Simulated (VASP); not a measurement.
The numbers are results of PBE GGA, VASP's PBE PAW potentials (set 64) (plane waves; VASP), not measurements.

VASP input:

POSCAR:
```
Cu
1
    0.0000000000     1.7765520000     1.7765520000
    1.7765520000     0.0000000000     1.7765520000
    1.7765520000     1.7765520000     0.0000000000
Cu
1
Direct
  0.0000000000   0.0000000000   0.0000000000
```

INCAR:
```
! general
SYSTEM   =  Cu
PREC     =  Accurate
ENCUT    =  300   ! plane-wave cut-off (eV)
LREAL    =  F   ! projection in real space or not
LASPH    =  T   ! aspherical one-centre terms

! electronic loop
EDIFF    =  1E-6
NELM     =  100
ALGO     =  Normal   ! blocked Davidson
LMAXMIX  =  4   ! l cut-off of mixed one-centre charges

! smearing
ISMEAR   =  -1
SIGMA    =  0.1   ! width (eV)

! functional
GGA      =  PE   ! PBE

! ions
ISIF     =  2

! output
LWAVE    =  F
LCHARG   =  F
```

KPOINTS:
```
Automatic mesh
0
G
  7 7 7
```

POTCAR, in this order: Cu (PBE.64 set). Program: vasp_std.

What VASP printed:

File OUTCAR:
```
 ion  position               nearest neighbor table
   1  0.000  0.000  0.000-
  LATTYP: Found a face centered cubic cell.
 ALAT       =     3.5531040000
 Subroutine PRICEL returns:
 Original cell was already a primitive cell.
 Subroutine GETGRP returns: Found 48 space group operations
The static configuration has the point symmetry O_h .
The dynamic configuration has the point symmetry O_h .
 Subroutine INISYM returns: Found 48 space group operations
 Subroutine IBZKPT returns following result:
 Found     20 irreducible k-points:

 Following reciprocal coordinates:
            Coordinates               Weight
  0.000000  0.000000  0.000000      1.000000
  0.142857  0.000000  0.000000      8.000000
  0.285714  0.000000  0.000000      8.000000
  0.428571  0.000000  0.000000      8.000000
  0.142857  0.142857  0.000000      6.000000
  0.285714  0.142857  0.000000     24.000000
  0.428571  0.142857  0.000000     24.000000
 -0.428571  0.142857  0.000000     24.000000
 -0.285714  0.142857  0.000000     24.000000
 -0.142857  0.142857  0.000000     12.000000
...
```

OSZICAR:
```
       N       E                     dE             d eps       ncg     rms          rms(c)
DAV:   1     0.276989024127E+02    0.27699E+02   -0.42680E+03   362   0.140E+03
DAV:   2    -0.437475002520E+01   -0.32074E+02   -0.30511E+02   362   0.169E+02
DAV:   3    -0.465823521025E+01   -0.28349E+00   -0.28289E+00   404   0.217E+01
DAV:   4    -0.466024044071E+01   -0.20052E-02   -0.20052E-02   448   0.164E+00
DAV:   5    -0.466025965144E+01   -0.19211E-04   -0.19210E-04   419   0.140E-01    0.774E+00
DAV:   6    -0.408803818919E+01    0.57222E+00   -0.16159E+01   376   0.883E+01    0.362E+00
DAV:   7    -0.375693898272E+01    0.33110E+00   -0.23760E+00   381   0.337E+01    0.582E-01
DAV:   8    -0.374562152080E+01    0.11317E-01   -0.50155E-03   430   0.124E+00    0.313E-01
DAV:   9    -0.374389752123E+01    0.17240E-02   -0.11815E-02   389   0.222E+00    0.296E-02
DAV:  10    -0.374390007554E+01   -0.25543E-05   -0.38739E-05   511   0.120E-01    0.774E-03
DAV:  11    -0.374389875050E+01    0.13250E-05   -0.80086E-07   266   0.178E-02    0.191E-04
DAV:  12    -0.374389877630E+01   -0.25796E-07   -0.37691E-08   201   0.215E-03
   1 F= -.37438988E+01 E0= -.37424154E+01  d E =-.296671E-02
```

### OUTCAR
```
------------------------ aborting loop because EDIFF is reached ----------------------------------------
  FORCE on cell =-STRESS in cart. coord.  units (eV):
  Direction    XX          YY          ZZ          XY          YZ          ZX
  --------------------------------------------------------------------------------------
  Total        0.5396101      0.5396101      0.5396101     -0.0000000      0.0000000      0.0000000
  in kB       77.0951238     77.0951238     77.0951238     -0.0000000      0.0000000      0.0000000
  external PRESSURE =      77.0951238 kB  Pullay stress =       0.0000000 kB
  volume of cell :       11.21
      direct lattice vectors                 reciprocal lattice vectors
     0.000000000  1.776552000  1.776552000    -0.281444056  0.281444056  0.281444056
     1.776552000  0.000000000  1.776552000     0.281444056 -0.281444056  0.281444056
     1.776552000  1.776552000  0.000000000     0.281444056  0.281444056 -0.281444056
 POSITION                                       TOTAL-FORCE (eV/Angst)
 -----------------------------------------------------------------------------------
      0.00000      0.00000      0.00000         0.000000     -0.000000      0.000000
 -----------------------------------------------------------------------------------
    total drift:                               -0.000000     -0.000000     -0.000000
  FREE ENERGIE OF THE ION-ELECTRON SYSTEM (eV)
  ---------------------------------------------------
  free  energy   TOTEN  =        -3.7438987763 eV

  energy  without entropy=       -3.7409320675  energy(sigma->0) =       -3.74241542
```
(Selected blocks of OUTCAR.)

At this cut-off the stress carries a Pulay error, which pulls relaxed volumes low.

The structure is fcc Cu from a computed database's entry, with the cell scaled from the entry's own size, so the pressure isn't that of the entry's cell; how it stands against other phases isn't given here. The cell was not relaxed at this level. The k-mesh is coarse (spacing up to 0.44 per Å, 2π included), so the numbers may not be converged in it. The run is one of a series of settings (KPOINTS 7×7×7 Γ-centred mesh against the base run), some of them coarse on purpose.
